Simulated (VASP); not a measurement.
Li2Se (antifluorite) is relaxed at rising pressure, each step from the one before. Symmetry mostly holds the structure type, and other phases were not tried. The mesh follows the cell, and a change of mesh leaves a small step in the series.

Given:

Li₂Se is modelled in the cubic space group Fm-3m (No. 225), the anti-fluorite structure, Pearson symbol cF12. Conventional cell: a = b = c = 5.9502 Å, α = β = γ = 90.00°. Li on 8c is surrounded by 4 Se at 2.576 Å (tetrahedral). Se on 4a sees 8 Li at 2.576 Å (cubic). (Neighbours: up to the widest gap in distance over summed covalent radii, below 1.35, at either atom; cation-cation and far metal-metal contacts left out.)
(The calculation used a cell of 3 atoms; values per cell refer to that cell.)

These are PBEsol GGA, VASP's PBE PAW potentials (set 64) (plane waves; VASP) values and carry that method's errors. Numerical set-up: 620 eV cut-off, 7×7×7 Γ-centred mesh, Gaussian smearing of 0.050 eV, potentials Li_sv Se.

```
P (GPa)  V (Å³/atom)  H − H(0) (eV/atom)  space group  k-mesh
-------  -----------  ------------------  -----------  ------
0              17.56               0.000        Fm-3m   7×7×7
5              15.66               0.516        Fm-3m   7×7×7
10             14.43               0.986        Fm-3m   7×7×7
20             12.85               1.835        Fm-3m   7×7×7
30             11.82               2.606        Fm-3m   7×7×7
45             10.74               3.661        Fm-3m   8×8×8
```

Pressures at which the relaxation failed are left out.

The compound is Li2Se in the antifluorite structure.
